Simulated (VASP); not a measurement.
# GdSeBr in VASP: further runs

Runs on GdSeBr. Level: PBE+D3(BJ)+U. Tasks: single point.

All numbers are computed with VASP 6.6.1; they aren't measurements. Logs are shortened: lines on timing, memory, paths and dates and some standing lists are left out, and cuts for length are marked.

### 1 Starting point

The cell holds a slab with vacuum, 3 atoms: a = 4.162 Å, b = 4.162 Å, c = 32.000 Å, α = 90.00°, β = 90.00°, γ = 120.00°.

The cell was built by a generator and needn't be a form met in nature.

### 2 Single point, PBE+D3(BJ)+U, collinear spin, typed start

INCAR reads:

```
SYSTEM = GdSeBr
ALGO     = Normal         ! electronic algorithm
DIPOL    = 0.5 0.5 0.500
EDIFF    = 1E-6           ! SCF threshold, eV
ENCUT    = 520            ! plane-wave cutoff, eV
GGA      = PE             ! functional
IDIPOL   = 3            
ISIF     = 2              ! what is computed and relaxed
ISMEAR   = 0              ! smearing method
ISPIN    = 2              ! spin polarisation
IVDW     = 12             ! dispersion correction
LASPH    = .TRUE.         ! aspherical terms in the spheres
LCHARG   = .TRUE.         ! write CHGCAR
LDAU     = .TRUE.         ! DFT+U
LDAUJ    = 0 0 0        
LDAUL    = 3 -1 -1        ! shell
LDAUPRINT= 1            
LDAUTYPE = 2            
LDAUU    = 6 0 0          ! U, eV
LDIPOL   = .TRUE.       
LELF     = .TRUE.         ! ELF
LMAXMIX  = 6              ! l up to which the mixer works
LORBIT   = 11             ! projections on sites
LREAL    = .FALSE.        ! projectors in reciprocal space
LVACPOTAV= .TRUE.       
LVHAR    = .TRUE.       
LWAVE    = .FALSE.        ! write WAVECAR
MAGMOM   = 7.69 0 0       ! initial moments
NBANDS   = 26             ! bands
NELM     = 150            ! most SCF steps
PREC     = Accurate       ! precision mode
SIGMA    = 0.02           ! smearing width, eV
```

KPOINTS reads:

```
k-points
0
G
  6 6 1
  0 0 0
```

POSCAR reads:

```
GdSeBr
1.0
    4.1617620359      0.0000000000      0.0000000000
   -2.0808810179      3.6041916476      0.0000000000
    0.0000000000      0.0000000000     32.0000000000
Gd Se Br
1 1 1
Direct
    0.0000000000      0.0000000000      0.5045093299
    0.3333333333      0.6666666667      0.5480468821
    0.6666666667      0.3333333333      0.4474437879
```

Potentials or basis: VASP PAW PBE potentials, release 64 (Gd, Se, Br).

The run is started by

```bash
cat potpaw_PBE.64/Gd/POTCAR potpaw_PBE.64/Se/POTCAR potpaw_PBE.64/Br/POTCAR > POTCAR
mpirun -np 1 vasp_std > vasp.out
```

OUTCAR:

```text
SYSTEM = GdSeBr
   EDIFF = 1E-6
   ENCUT = 520
   GGA = PE
   ISIF = 2
   ISMEAR = 0
   ISPIN = 2
   IVDW = 12
   LASPH = .TRUE.
   LORBIT = 11
   LREAL = .FALSE.
   NELM = 150
   PREC = Accurate
 IVDW          = 12

 ion  position               nearest neighbor table
   1  0.000  0.000  0.505-   2 2.78   2 2.78   2 2.78   3 3.02   3 3.02   3 3.02
   2  0.333  0.667  0.548-   1 2.78   1 2.78   1 2.78
   3  0.667  0.333  0.447-   1 3.02   1 3.02   1 3.02

  LATTYP: Found a hexagonal cell.
 ALAT       =     4.1617620359
 C/A-ratio  =     7.6890508693

  Lattice vectors:

 A1 = (   4.1617620359,   0.0000000000,   0.0000000000)
 A2 = (  -2.0808810179,   3.6041916476,   0.0000000000)
 A3 = (   0.0000000000,   0.0000000000,  32.0000000000)

Analysis of symmetry for initial positions (statically):
=====================================================================
 Subroutine PRICEL returns:
 Original cell was already a primitive cell.

 Routine SETGRP: Setting up the symmetry group for a
 hexagonal supercell.

 Subroutine GETGRP returns: Found  6 space group operations
 (whereof  6 operations were pure point group operations)
 out of a pool of 24 trial point group operations.

The static configuration has the point symmetry C_3v.

Analysis of symmetry for dynamics (positions and initial velocities):
=====================================================================
 Subroutine PRICEL returns:
 Original cell was already a primitive cell.

 Routine SETGRP: Setting up the symmetry group for a
 hexagonal supercell.

 Subroutine GETGRP returns: Found  6 space group operations
 (whereof  6 operations were pure point group operations)
 out of a pool of 24 trial point group operations.

The dynamic configuration has the point symmetry C_3v.

Analysis of structural, dynamic, and magnetic symmetry:
=====================================================================
 Subroutine PRICEL returns:
 Original cell was already a primitive cell.

 Routine SETGRP: Setting up the symmetry group for a
 hexagonal supercell.

 Subroutine GETGRP returns: Found  6 space group operations
 (whereof  6 operations were pure point group operations)
 out of a pool of 24 trial point group operations.

The overall configuration has the point symmetry C_3v.

 Subroutine INISYM returns: Found  6 space group operations
 (whereof  6 operations are pure point group operations),
 and found     1 'primitive' translations

----------------------------------------------------------------------------------------

                                     Primitive cell

  volume of cell :     479.9932

  direct lattice vectors                    reciprocal lattice vectors
     4.161762036  0.000000000  0.000000000     0.240282840  0.138727362  0.000000000
    -2.080881018  3.604191648  0.000000000     0.000000000  0.277454724  0.000000000
     0.000000000  0.000000000 32.000000000     0.000000000  0.000000000  0.031250000

  length of vectors
     4.161762036  4.161762036 32.000000000     0.277454724  0.277454724  0.031250000
[... 123 lines left out ...]

spin component  2

  0.0060 -0.0000  0.0000  0.0046 -0.0000  0.0000  0.0000
 -0.0000  0.0069  0.0000 -0.0000 -0.0019  0.0000 -0.0000
  0.0000  0.0000  0.0033  0.0000  0.0000 -0.0019  0.0000
  0.0046 -0.0000  0.0000  0.0039 -0.0000  0.0000  0.0000
 -0.0000 -0.0019  0.0000 -0.0000  0.0033 -0.0000  0.0000
  0.0000  0.0000 -0.0019  0.0000 -0.0000  0.0069 -0.0000
  0.0000 -0.0000  0.0000  0.0000  0.0000 -0.0000  0.0036

 occupancies and eigenvectors

  o =  0.0002  v =  0.0000  0.0000  0.0000  0.0000  0.0000  0.0000  0.0000  0.6227 -0.0000 -0.0000 -0.7825  0.0000  0.0000  0.0000      0.0000  0.0000  0.0000  0.0000  0.0000  0.0000  0.0000  0.0000  0.0000  0.0000  0.0000  0.0000  0.0000  0.0000
  o =  0.0025  v =  0.0000  0.0000  0.0000  0.0000  0.0000  0.0000  0.0000 -0.0000 -0.2909  0.6168 -0.0000 -0.6826  0.2628 -0.0000      0.0000  0.0000  0.0000  0.0000  0.0000  0.0000  0.0000  0.0000  0.0000  0.0000  0.0000  0.0000  0.0000  0.0000
  o =  0.0025  v =  0.0000  0.0000  0.0000  0.0000  0.0000  0.0000  0.0000 -0.0000 -0.2628 -0.6826 -0.0000 -0.6168 -0.2909  0.0000      0.0000  0.0000  0.0000  0.0000  0.0000  0.0000  0.0000  0.0000  0.0000  0.0000  0.0000  0.0000  0.0000  0.0000
  o =  0.0036  v =  0.0000  0.0000  0.0000  0.0000  0.0000  0.0000  0.0000  0.0000 -0.0000 -0.0000 -0.0000 -0.0000 -0.0000 -1.0000      0.0000  0.0000  0.0000  0.0000  0.0000  0.0000  0.0000  0.0000  0.0000  0.0000  0.0000  0.0000  0.0000  0.0000
  o =  0.0077  v =  0.0000  0.0000  0.0000  0.0000  0.0000  0.0000  0.0000  0.0000  0.6777  0.2651  0.0000 -0.2888 -0.6221  0.0000      0.0000  0.0000  0.0000  0.0000  0.0000  0.0000  0.0000  0.0000  0.0000  0.0000  0.0000  0.0000  0.0000  0.0000
  o =  0.0077  v =  0.0000  0.0000  0.0000  0.0000  0.0000  0.0000  0.0000 -0.0000 -0.6221  0.2888 -0.0000  0.2651 -0.6777  0.0000      0.0000  0.0000  0.0000  0.0000  0.0000  0.0000  0.0000  0.0000  0.0000  0.0000  0.0000  0.0000  0.0000  0.0000
  o =  0.0097  v =  0.0000  0.0000  0.0000  0.0000  0.0000  0.0000  0.0000 -0.7825  0.0000  0.0000 -0.6227 -0.0000 -0.0000 -0.0000      0.0000  0.0000  0.0000  0.0000  0.0000  0.0000  0.0000  0.0000  0.0000  0.0000  0.0000  0.0000  0.0000  0.0000
  o =  0.9907  v =  0.6450 -0.0000 -0.0000 -0.7642  0.0000  0.0000  0.0000  0.0000  0.0000  0.0000  0.0000  0.0000  0.0000  0.0000      0.0000  0.0000  0.0000  0.0000  0.0000  0.0000  0.0000  0.0000  0.0000  0.0000  0.0000  0.0000  0.0000  0.0000
  o =  0.9911  v = -0.0000 -0.2829  0.6205 -0.0000 -0.6850  0.2563 -0.0000  0.0000  0.0000  0.0000  0.0000  0.0000  0.0000  0.0000      0.0000  0.0000  0.0000  0.0000  0.0000  0.0000  0.0000  0.0000  0.0000  0.0000  0.0000  0.0000  0.0000  0.0000
  o =  0.9911  v = -0.0000 -0.2563 -0.6850 -0.0000 -0.6205 -0.2829  0.0000  0.0000  0.0000  0.0000  0.0000  0.0000  0.0000  0.0000      0.0000  0.0000  0.0000  0.0000  0.0000  0.0000  0.0000  0.0000  0.0000  0.0000  0.0000  0.0000  0.0000  0.0000
  o =  0.9913  v =  0.0000 -0.0000 -0.0000 -0.0000 -0.0000 -0.0000 -1.0000  0.0000  0.0000  0.0000  0.0000  0.0000  0.0000  0.0000      0.0000  0.0000  0.0000  0.0000  0.0000  0.0000  0.0000  0.0000  0.0000  0.0000  0.0000  0.0000  0.0000  0.0000
  o =  0.9923  v =  0.0000  0.6849  0.2563  0.0000 -0.2829 -0.6206  0.0000  0.0000  0.0000  0.0000  0.0000  0.0000  0.0000  0.0000      0.0000  0.0000  0.0000  0.0000  0.0000  0.0000  0.0000  0.0000  0.0000  0.0000  0.0000  0.0000  0.0000  0.0000
  o =  0.9923  v = -0.0000 -0.6206  0.2829 -0.0000  0.2563 -0.6849  0.0000  0.0000  0.0000  0.0000  0.0000  0.0000  0.0000  0.0000      0.0000  0.0000  0.0000  0.0000  0.0000  0.0000  0.0000  0.0000  0.0000  0.0000  0.0000  0.0000  0.0000  0.0000
  o =  0.9928  v = -0.7642  0.0000  0.0000 -0.6450 -0.0000 -0.0000 -0.0000  0.0000  0.0000  0.0000  0.0000  0.0000  0.0000  0.0000      0.0000  0.0000  0.0000  0.0000  0.0000  0.0000  0.0000  0.0000  0.0000  0.0000  0.0000  0.0000  0.0000  0.0000

 number of electron      30.9999996 magnetization       7.0000032

 dipolmoment           0.000000      0.000000      0.070022 electrons x Angstroem

 Free energy of the ion-electron system (eV)
  ---------------------------------------------------
  ext. energy  EPLUGINS =         0.00000000
  ---------------------------------------------------
  free energy    TOTEN  =       -21.99471071 eV

  energy without entropy =      -21.99471071  energy(sigma->0) =      -21.99471071

 E-fermi :  -5.1802     XC(G=0):  -2.0155

 val. band max:       -5.2854135904   @ k =   0.0000   0.0000   0.0000
 cond. band min:      -2.3590048475   @ k =   0.5000   0.0000   0.0000
 fundamental gap:      2.9264087430
 Fermi energy:        -5.1801818378

 spin component 1

 k-point     1 :       0.0000    0.0000    0.0000
  band No.  band energies     occupation
      1     -49.3587      1.00000
      2     -26.7721      1.00000
      3     -26.6124      1.00000
      4     -26.6124      1.00000
      5     -19.3133      1.00000
      6     -15.7868      1.00000
[... 192 lines left out ...]
     25       2.5590      0.00000
     26       3.1861      0.00000
 Fermi energy:        -5.1801818378

 spin component 2

 k-point     1 :       0.0000    0.0000    0.0000
  band No.  band energies     occupation
      1     -46.2064      1.00000
      2     -24.6169      1.00000
      3     -24.3878      1.00000
      4     -24.3878      1.00000
      5     -19.2941      1.00000
      6     -15.7483      1.00000
[... 192 lines left out ...]
     25       2.9928      0.00000
     26       3.2870      0.00000

------------------------ aborting loop because EDIFF is reached ----------------------------------------

 Edisp (eV)   -0.66141

 E8    (eV) :    -0.3200

  FORCE on cell =-STRESS in cart. coord.  units (eV):
  Direction    XX          YY          ZZ          XY          YZ          ZX
  --------------------------------------------------------------------------------------
  -------------------------------------------------------------------------------------
  Total       0.07997     0.07997     0.01422     0.00000     0.00000     0.00000
  in kB       0.26692     0.26692     0.04748     0.00000     0.00000     0.00000
  external pressure =        0.19 kB  Pullay stress =        0.00 kB

 VOLUME and BASIS-vectors are now :
 -----------------------------------------------------------------------------
  energy-cutoff  :      520.00
  volume of cell :      479.99
      direct lattice vectors                 reciprocal lattice vectors
     4.161762036  0.000000000  0.000000000     0.240282840  0.138727362  0.000000000
    -2.080881018  3.604191648  0.000000000     0.000000000  0.277454724  0.000000000
     0.000000000  0.000000000 32.000000000     0.000000000  0.000000000  0.031250000

 POSITION                                       TOTAL-FORCE (eV/Angst)
 -----------------------------------------------------------------------------------
      0.00000      0.00000     16.14430        -0.000000      0.000000     -0.009594
     -0.00000      2.40279     17.53750         0.000000     -0.000000      0.016980
      2.08088      1.20140     14.31820        -0.000000      0.000000     -0.007386
 -----------------------------------------------------------------------------------
    total drift:                               -0.000000      0.000000      0.003164

  FREE ENERGIE OF THE ION-ELECTRON SYSTEM (eV)
  ---------------------------------------------------
  free  energy   TOTEN  =       -22.6561174738 eV

  energy  without entropy=      -22.6561174738  energy(sigma->0) =      -22.65611747

 vacuum level on the upper side and lower side of the slab         1.859         1.014

 total charge

# of ion       s       p       d       f       tot
--------------------------------------------------
    1        2.034   5.630   0.491   6.969  15.124
    2        1.451   2.452   0.015   0.000   3.918
    3        1.608   3.273   0.010   0.000   4.891
--------------------------------------------------
tot          5.093  11.355   0.516   6.969  23.933

 magnetization (x)

# of ion       s       p       d       f       tot
--------------------------------------------------
    1       -0.004  -0.088   0.058   6.903   6.868
    2       -0.003  -0.052   0.001   0.000  -0.054
    3       -0.001  -0.019   0.001   0.000  -0.020
--------------------------------------------------
tot         -0.008  -0.160   0.059   6.903   6.794
```

It took 6.6 min on 1 thread of AMD EPYC 9R45 (Zen 5), shared host; peak memory 0.86 GiB.

What came out:

```yaml
Free_energy: -22.6561 eV
Largest_force: 0.017 eV/Å
Band_gap_on_the_k_mesh: 2.93 eV, indirect (least direct gap 3.05 eV)
Net_moment: 7.00 μB per cell
Site_moments: Gd +6.87; Se -0.05; Br -0.02 μB
Valence_electrons_inside_the_program's_atomic_spheres: Gd 15.12; Se 3.92; Br 4.89
Dispersion_energy_per_atom: -0.220 eV
Ionisation_potential_of_the_upper_face: 7.14 eV
```

Forces in eV/Å, atoms in the order of the input:
```
Gd   0.000  0.000 -0.010
Se   0.000  0.000  0.017
Br   0.000  0.000 -0.007
```

Eigenvalues of the final occupation matrices:
```
    site  spin  trace                         eigenvalues
site 1 f     1   6.94  0.99 0.99 0.99 0.99 0.99 0.99 0.99
site 1 f     2   0.03  0.00 0.00 0.00 0.00 0.01 0.01 0.01
```

Caveat: spin-orbit coupling is left out, which moves the levels of the heavy elements. The state reached can hang on the start; a lower one may exist.

### 3 Single point, PBE+D3(BJ)+U, collinear spin, typed start

INCAR reads:

```
PREC = Accurate ; ENCUT = 520
EDIFF = 1E-6 ; ISMEAR = 0
SIGMA = 0.02 ; LREAL = F
LASPH = T ; NELM = 150
ALGO = Normal ; ISIF = 2
LWAVE = F ; LCHARG = T
ISPIN = 2 ; MAGMOM = 7.69 0 0
LORBIT = 11 ; LMAXMIX = 6
LDAU = T ; LDAUTYPE = 2
LDAUL = 3 -1 -1 ; LDAUU = 6 0 0
LDAUJ = 0 0 0 ; LDAUPRINT = 1
LDIPOL = T ; IDIPOL = 3
DIPOL = 0.5 0.5 0.500 ; GGA = PE
IVDW = 12 ; LELF = T
LVHAR = T ; LVACPOTAV = T
NBANDS = 26
```

KPOINTS reads:

```
regular mesh
0
Gamma
  6 6 1
```

POSCAR is that of step 2.

Potentials or basis: VASP PAW PBE potentials, release 64 (Gd, Se, Br).

The run is started by

```bash
cat potpaw_PBE.64/Gd/POTCAR potpaw_PBE.64/Se/POTCAR potpaw_PBE.64/Br/POTCAR > POTCAR
mpirun -np 1 vasp_std > vasp.out
```

Wall time 6.7 min (1 thread of AMD EPYC 9R45 (Zen 5), shared host); peak memory 0.85 GiB.

It converged, with:

```
Free energy                                           : -22.6561 eV
Largest force                                         : 0.017 eV/Å
Band gap on the k mesh                                : 2.93 eV, indirect (least direct gap 3.05 eV)
Net moment                                            : 7.00 μB per cell
Site moments                                          : Gd +6.87; Se -0.05; Br -0.02 μB
Valence electrons inside the program's atomic spheres : Gd 15.12; Se 3.92; Br 4.89
Dispersion energy per atom                            : -0.220 eV
Ionisation potential of the upper face                : 7.14 eV
```

Forces in eV/Å, atoms in the order of the input:
```
Gd   0.000  0.000 -0.010
Se   0.000  0.000  0.017
Br   0.000  0.000 -0.007
```

Levels at points of the mesh, in eV from the valence-band top:
Spin up:
```
           k point  band 15  band 16  band 17  band 18  band 19  band 20  band 21  band 22  band 23  band 24
(0.00, 0.00, 0.00)    -1.92    -1.92    -0.41     0.00     0.00     3.46     3.46     3.70     4.87     6.00
(0.50, 0.00, 0.00)    -2.35    -2.03    -1.12    -0.24    -0.19     2.93     4.84     4.93     5.51     6.22
```
Spin down:
```csv
k point,band 9,band 10,band 11,band 12,band 13,band 14,band 15,band 16
"(0.00, 0.00, 0.00)",-1.86,-0.48,-0.02,-0.02,4.13,4.14,4.14,4.42
"(0.50, 0.00, 0.00)",-1.99,-1.07,-0.18,-0.12,3.36,4.44,4.52,4.57
```

Eigenvalues of the final occupation matrices:
| site | spin | trace | eigenvalues |
| --- | --- | --- | --- |
| site 1 f | 1 | 6.94 | 0.99 0.99 0.99 0.99 0.99 0.99 0.99 |
| site 1 f | 2 | 0.03 | 0.00 0.00 0.00 0.00 0.01 0.01 0.01 |

Caveat: spin-orbit coupling is left out, which moves the levels of the heavy elements.

### 4 Single point, PBE+D3(BJ)+U, collinear spin, typed start (strain along x -0.020, atoms relaxed)

INCAR reads:

```
PREC = Accurate
ENCUT = 520
EDIFF = 1E-6
ISMEAR = 0
SIGMA = 0.02
LREAL = F
LASPH = T
NELM = 150
ALGO = Fast
ISIF = 2
LWAVE = F
LCHARG = F
ISPIN = 2
MAGMOM = 7.69 0 0
LORBIT = 11
LMAXMIX = 6
LDAU = T
LDAUTYPE = 2
LDAUL = 3 -1 -1
LDAUU = 6 0 0
LDAUJ = 0 0 0
LDAUPRINT = 1
LDIPOL = T
IDIPOL = 3
DIPOL = 0.5 0.5 0.500
GGA = PE
IVDW = 12
NBANDS = 26
```

KPOINTS is that of step 3.

POSCAR reads:

```
GdSeBr
1.0
    4.0785267952      0.0000000000      0.0000000000
   -2.0392633976      3.6041916476      0.0000000000
    0.0000000000      0.0000000000     32.0000000000
Gd Se Br
1 1 1
Direct
    0.0005547431      0.0011094862      0.5044069424
    0.3313843969      0.6627687938      0.5487758856
    0.6680608600      0.3361217200      0.4468171718
```

The run is started by

```bash
cat potpaw_PBE.64/Gd/POTCAR potpaw_PBE.64/Se/POTCAR potpaw_PBE.64/Br/POTCAR > POTCAR
mpirun -np 1 vasp_std > vasp.out
```

Run time: 39 min. Hardware: 1 thread of AMD EPYC 9R45 (Zen 5), shared host; peak memory 0.85 GiB.

It converged, with:

* Free energy: -22.6477 eV
* Largest force: 0.015 eV/Å
* Band gap on the k mesh: 2.74 eV, indirect (least direct gap 2.86 eV)
* Net moment: 7.00 μB per cell
* Site moments: Gd +6.87; Se -0.06; Br -0.02 μB
* Valence electrons inside the program's atomic spheres: Gd 15.13; Se 3.92; Br 4.89
* Dispersion energy per atom: -0.224 eV

Forces on the atoms (eV/Å):
```
Gd   0.000  0.006 -0.004
Se   0.000 -0.007  0.014
Br   0.000  0.001 -0.009
```

Levels at points of the mesh, in eV from the valence-band top:
Spin up:
```
           k point  band 15  band 16  band 17  band 18  band 19  band 20  band 21  band 22  band 23  band 24
(0.00, 0.00, 0.00)    -2.01    -1.94    -0.56    -0.09     0.00     3.31     3.47     3.64     4.72     5.93
(0.50, 0.00, 0.00)    -2.48    -2.15    -1.26    -0.36    -0.28     2.78     4.83     5.04     5.45     6.19
(0.00, 0.50, 0.00)    -2.49    -2.06    -1.27    -0.37    -0.17     2.74     4.86     4.92     5.43     6.18
```
Spin down:
```
           k point  band 10  band 11  band 12  band 13  band 14  band 15
(0.00, 0.00, 0.00)    -0.62    -0.11    -0.02     3.98     4.07     4.15
(0.50, 0.00, 0.00)    -1.21    -0.30    -0.22     3.22     4.37     4.46
(0.00, 0.50, 0.00)    -1.21    -0.31    -0.11     3.18     4.37     4.47
```

Eigenvalues of the final occupation matrices:
| site | spin | trace | eigenvalues |
| --- | --- | --- | --- |
| site 1 f | 1 | 6.94 | 0.99 0.99 0.99 0.99 0.99 0.99 0.99 |
| site 1 f | 2 | 0.03 | 0.00 0.00 0.00 0.00 0.01 0.01 0.01 |

Caveat: spin-orbit coupling is left out, which moves the levels of the heavy elements.
